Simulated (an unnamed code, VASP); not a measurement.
# HfTe2: VASP beside the unnamed code, part 2 of 2

Wanted: the spread between two codes on one cell, functional and k mesh. The cell is taken from a series of runs on this material, whose earlier steps may have relaxed, scaled, displaced or heated it; both programs get it as it stands.

VASP 6.6.1 and the unnamed code.

So far: Set-up; VASP: zone-centre phonons, LDA.

### Step 3. The unnamed code: zone-centre phonons, LDA

Level of this step: the unnamed code beside VASP: Kohn-Sham DFT, plane waves, LDA (unnamed code).

The unnamed code runs on its PAW soft_1 files.

The same cell, functional (in two slightly different forms), mesh and smearing now go to the unnamed code, which takes its cutoff from its data sets.

File input.yaml:

```yaml
crystal:
  lattice:
    - [3.8019208911, 0.0, 0.0]
    - [-1.9009604455, 3.3584112764, 0.0]
    - [0.0, 0.0, 31.0]
  atoms:
    - { symbol: Hf, position: [0.3348637191, 0.6697274382, 0.3225806452] }
    - { symbol: Te, position: [0.6659014738, 0.3318029475, 0.3812725239] }
    - { symbol: Te, position: [0.6659014738, 0.3318029475, 0.2638887665] }
  periodic: [true, true, false]
kpoints:
  mp_grid: { grid: [12, 12, 1] }
hamiltonian:
  xc: lda
  pseudopotentials: { kind: paw, paw: { folder: soft_1 }, xc_functional: pbe }
scf:
  occupations: { method: gaussian, width: 0.02 }
output:
  eigenvalues: true
phonons:
  method: dfpt
```

Run with:

```console
$ dft run input.yaml --threads 4 --pin off --max-ram 16384MiB --backend cpu --events-out ev --progress --plain --runs-dir out
```

Numbers of over 12 decimals in the logs are rounded to 6 here.

Log:

```text
Warning: crystal.symmetry: narrowed to the stabiliser of the run's FFT grids — unitary ops 4 → 2. A phonons.method: dfpt run fills in the rows of the dynamical matrix that it does not solve by its symmetry operations, which is exact only for operations that map its FFT grids onto themselves: filled in by any other, the frequencies could depend on the order in which like atoms are typed, or, by more than the grids' own error, on where the crystal sits among the grids' points. Excluded: 2 operations. The run can therefore solve more perturbations, solve them on more k-points, or both, and cost more. [rest of the remark cut]
Engine: dft, aarch64-unknown-linux-gnu
Pseudopotentials: kind: paw
Pseudopotential: Hf, paw, valence charge 26, recommended cutoff 420 eV (normal), soft_1/Hf.paw
Pseudopotential: Te, paw, valence charge 16, recommended cutoff 420 eV (normal), soft_1/Te.paw
Functional definition: SPW92
  exchange = slater_x
  correlation = pw_c
Crystal: 3 atoms, lattice volume = 395.821 Å³
Basis set: ecut = 420 eV, 7759 PW (Γ), exchange–correlation on 54×54×432 points (8 copies of the dense FFT grid, shifted against one another)
Bands: 35, of which v1, the nominal top of the filled ones, is band 29 counted from 1 (28 counted from 0)
Symmetry: 4 space group operations
k-points: 43 of 144 (irreducible under 2 space group operations, time reversal used)
Non-local potential: Hf, projectors of the file, l = 0: 3, l = 1: 2, l = 2: 2, l = 3: 3
Non-local potential: Te, projectors of the file, l = 0: 2, l = 1: 2, l = 2: 2, l = 3: 1
PAW form: soft (Blöchl's): semilocal exchange-correlation on the pseudo side does not see the compensation charge
PAW frozen core: Hf, regenerated for the run's functional, and the local potential with it (the file was generated under x = pbe(κ = 0.804, μ = 0.219515), c = pbe(β = 0.066725))
PAW frozen core: Te, regenerated for the run's functional, and the local potential with it (the file was generated under x = pbe(κ = 0.804, μ = 0.219515), c = pbe(β = 0.066725))
PAW one-centre angular grid: Hf, 590 points (default); XC on 64 Gauss nodes
PAW one-centre angular grid: Te, 590 points (default); XC on 64 Gauss nodes
Initial density: superposition of atomic densities (neutral atoms: chi_scale 0, normalization atom)
Initial wavefunctions: pseudopotential atomic-orbital guess
Functional: x = slater, c = lda
iter 1 solved again at ethr=1.95e-3 eV; its pass at ethr=3.10e-3 eV (dr2=1.13e0 eV) is discarded
SCF iter   1: F=—  HF=-29134.200009 eV  |F-HF|=—  |Δ(HF+E_count)|=         —  Δρ=1.41e-2  dr2=1.13e0  ethr=1.95e-3  ⟨swp⟩=1.5  Hψ=11877  notcnv=0
preconditioner: auto → Resta (q_TF=auto, 1.981 Å⁻¹)  ε∞=1.8  [insulator: Δε(μ)=0.376 eV  Ē_g=11.123 eV  σ=0.020 eV  W_gap=1.00  n_scr=52 (ndim 8)  ℏωp=10.2 eV  f_vac=0.750  D(μ)=0.00/eV (n_scr^D=0)  ε∞_Penn≈1.8  vacuum switching on, ρ_ref=9.0e-3 e/Å³]
SCF iter   2: F=—  HF=-29133.877718 eV  |F-HF|=—  |Δ(HF+E_count)|=   3.22e-1  Δρ=6.23e-3  dr2=1.73e-1  ethr=1.95e-3  ⟨swp⟩=3.9  Hψ=2713  notcnv=0
SCF iter   3: F=—  HF=-29133.871853 eV  |F-HF|=—  |Δ(HF+E_count)|=   5.87e-3  Δρ=3.55e-3  dr2=2.00e-1  ethr=2.98e-4  ⟨swp⟩=5.4  Hψ=4261  notcnv=0  defer=4
SCF iter   4: F=—  HF=-29133.839986 eV  |F-HF|=—  |Δ(HF+E_count)|=   3.19e-2  Δρ=1.47e-3  dr2=1.07e-2  ethr=2.98e-4  ⟨swp⟩=4.9  Hψ=3056  notcnv=0  defer=20
SCF iter   5: F=—  HF=-29133.838908 eV  |F-HF|=—  |Δ(HF+E_count)|=   1.08e-3  Δρ=3.68e-4  dr2=3.16e-4  ethr=1.84e-5  ⟨swp⟩=3.6  Hψ=3326  notcnv=0  defer=33
SCF iter   6: F=—  HF=-29133.838951 eV  |F-HF|=—  |Δ(HF+E_count)|=   4.34e-5  Δρ=1.21e-4  dr2=3.04e-5  ethr=5.45e-7  ⟨swp⟩=3.1  Hψ=3220  notcnv=0  defer=33
SCF iter   7: F=—  HF=-29133.838948 eV  |F-HF|=—  |Δ(HF+E_count)|=   3.30e-6  Δρ=4.97e-5  dr2=8.18e-6  ethr=5.24e-8  ⟨swp⟩=3.0  Hψ=3273  notcnv=0  defer=33
SCF iter   8: F=—  HF=-29133.838942 eV  |F-HF|=—  |Δ(HF+E_count)|=   5.63e-6  Δρ=1.52e-5  dr2=7.76e-7  ethr=1.41e-8  ⟨swp⟩=3.1  Hψ=3481  notcnv=0  defer=33
SCF iter   9: F=—  HF=-29133.839026 eV  |F-HF|=—  |Δ(HF+E_count)|=   8.33e-5  Δρ=5.11e-6  dr2=7.49e-8  ethr=1.34e-9  ⟨swp⟩=2.9  Hψ=3212  notcnv=0  defer=33
SCF iter  10: F=—  HF=-29133.839026 eV  |F-HF|=—  |Δ(HF+E_count)|=   1.59e-8  Δρ=2.50e-6  dr2=1.60e-8  ethr=1.29e-10  ⟨swp⟩=3.3  Hψ=3235  notcnv=0  defer=33
SCF iter  11: F=—  HF=-29133.839026 eV  |F-HF|=—  |Δ(HF+E_count)|=   4.61e-9  Δρ=1.61e-7  dr2=1.22e-10  ethr=2.76e-11  ⟨swp⟩=2.7  Hψ=2772  notcnv=0  defer=33
SCF iter  12: F=—  HF=-29133.839026 eV  |F-HF|=—  |Δ(HF+E_count)|=  6.55e-11  Δρ=2.28e-8  dr2=3.56e-12  ethr=1.00e-12  ⟨swp⟩=14.4  Hψ=13048  notcnv=0
SCF iter  13: F=—  HF=-29133.839026 eV  |F-HF|=—  |Δ(HF+E_count)|=  2.18e-11  Δρ=2.34e-8  dr2=1.14e-11  ethr=1.00e-12  ⟨swp⟩=7.9  Hψ=7564  notcnv=0
SCF iter  14: F=-29133.839026 eV  HF=-29133.839026 eV  |F-HF|=5.09e-11  |Δ(HF+E_count)|=  7.28e-12  Δρ=7.90e-9  dr2=5.78e-13  ethr=1.00e-12  ⟨swp⟩=7.0  Hψ=7473  notcnv=0
SCF 1 converged in 14 iterations: F = -29133.839026 eV  dr2 = 5.78e-13
  greatest PAW one-centre occupation: 0.999 electrons in one spin orbital (limit 2), on the Te atom at site 2 (counted from 0), in its partial waves of l = 2
DFPT response loops at Γ: preconditioner auto → none (partly filled bands, converged f_vac=0.756); β = 0.50; Broyden in place of MSR1
SCF converged after 14 iterations
Free energy (F): -29133.839026 eV
Harris-Foulkes:  -29133.839026 eV  (|F-HF|=5.09e-11)
Internal energy: -29133.839025 eV  (E = F + TS)
E sigma→0 (E₀):  -29133.839025 eV
Entropy (-TS):   -0.000000 eV (-0.000 meV/atom)
Fermi energy:    -5.521826 eV
--- Per-component energies (eV) ---
  E_band       = -1586.001826
  E_kinetic    = 755.639348
  E_local      = -155751.071738  (includes V_loc(G=0)·N_el)
  E_nonlocal   = 217.976352
  E_hartree    = 77258.685599
  E_xc         = -507.334745
  E_vxc        = -458.902590  (∫ρ·V_xc dr)
  E_paw        = -16494.297794  (= ΣΔE_a)
  E_vpaw       = -867.014492  (= ΣTr[D̂ρ^β])
  E_aug_tail   = 0.000263  (compensation charges beyond the density's cutoff)
  E_ewald      = 65382.749318
  E_core_change = 3.814372  (= ΣΔE_core)
  E_smearing   = -0.000000  (= −TS)
  E_closure    = -0.000000  (closes the sum)
  Σ components = -29133.839026   (vs F -29133.839026, Δ=0.00e0)
--- Band table (eV; the first three rows and the last of 43) ---
  k-point 0: bands = [... 25 lower, -6.5546, -6.4878, -5.7315, -5.5710, -4.2962, -2.2080, -2.1744, -2.1242, ... 2 higher]
  k-point 1: bands = [... 25 lower, -6.6171, -6.5040, -5.8260, -5.7140, -4.3628, -2.4121, -2.3358, -2.0125, ... 2 higher]
  k-point 2: bands = [... 25 lower, -7.0271, -6.3676, -6.0470, -6.0422, -4.6200, -2.6799, -2.3788, -2.2334, ... 2 higher]
  k-point 42: bands = [... 25 lower, -8.2984, -7.6623, -7.5913, -6.2133, -4.8348, -2.6867, -2.2116, -1.8897, ... 2 higher]
--- Phonons (Γ-DFPT): 9 representative perturbations + reference, on 43 of 144 k-points (Σ response iterations 38) ---
  ASR residual: 6.987e-5 → 0.000e0 eV/Å²; symmetrization residual: 4.479e-5 eV/Å²
  The last average, over the group as it would stand without the narrowing to the FFT grids, took up to 1.791e-5 eV/Å² of the zone centre's force constants
  ASR residual per site (eV/Å²): 6.99e-5 4.74e-5 1.66e-5
  Γ frequencies (cm⁻¹): 0.00 0.00 0.00 54.33 59.56 122.60 131.56 159.51 179.28
  non-analytic LO–TO correction: not included (Born effective charges unavailable; polar crystals: no LO–TO splitting at Γ)
```

Elapsed: 2.9 min, on 4 threads of Arm Neoverse V2, shared host; peak memory 2 GiB.

In the SCF lines HF is the Harris–Foulkes energy and dr2 the Hartree energy of the density residual, in eV; the loop may stop once dr2 is under the threshold and the program's other checks hold. Hψ counts applications of the Hamiltonian.

### Step 4. Side by side

Known differences besides the potentials themselves: the unnamed code cuts the interaction across the vacuum, VASP repeats the sheet without a dipole correction; the data sets hold 58 valence electrons in the unnamed code (on its PAW soft_1 files) and 22 in VASP; the cutoff is 420 eV in the unnamed code and 500 eV in VASP; VASP's log shows a relativistic correction to its local exchange, the unnamed code's none. Total energies have different zeros and are not compared.

The two programs side by side:

```
             quantity  unnamed  VASP  difference
optical mode 1 (cm⁻¹)    54.3   53.7     +1.11 %
optical mode 2 (cm⁻¹)    59.6   58.9     +1.04 %
optical mode 3 (cm⁻¹)   122.6  122.6     -0.03 %
optical mode 4 (cm⁻¹)   131.6  131.6     -0.06 %
optical mode 5 (cm⁻¹)   159.5  160.2     -0.43 %
optical mode 6 (cm⁻¹)   179.3  178.5     +0.43 %
```

Modes are paired by rising frequency, not by their patterns, so a pair may set unlike modes beside each other; they are those without the splitting of longitudinal modes. Where the cell holds vacuum, a pressure given here is an average over it and none of the material.

### Step 5. Summary of results

| Property | Result |
| --- | --- |
| r.m.s. difference of the optical zone-centre modes, each program's sorted by frequency (zone-centre phonons, LDA) | 0.55 cm⁻¹ |
| difference in optical mode 1 (zone-centre phonons, LDA) | +1.1 % |

The r.m.s. difference of the optical zone-centre modes, each program's sorted by frequency is 0.55 cm⁻¹ (zone-centre phonons, LDA). The data sets hold unlike numbers of valence electrons (58 in the unnamed code and 22 in VASP), so part of the differences may come from the potentials. Among the rows given in per cent, the largest difference of the zone-centre phonons, LDA pair is in optical mode 1, +1.1 %. Such differences can come from data sets, numerical settings and the points named under the comparisons, not from the functional's error against experiment.

[Lines on the potential files, build, host, timing and source positions are cut from VASP's logs without a mark.]

[Logs are printed without paths, hosts, clocks, repeated set-up lines and the standing remarks that a program may print on its own settings, such as how far it seeks lower states.]

[Hosts, paths, dates, database ids (printed as entryN), source tags and the programs' standing remarks are cut or masked in the printed files.]

[VASP runs that did not converge can be left out without a line of their own.]
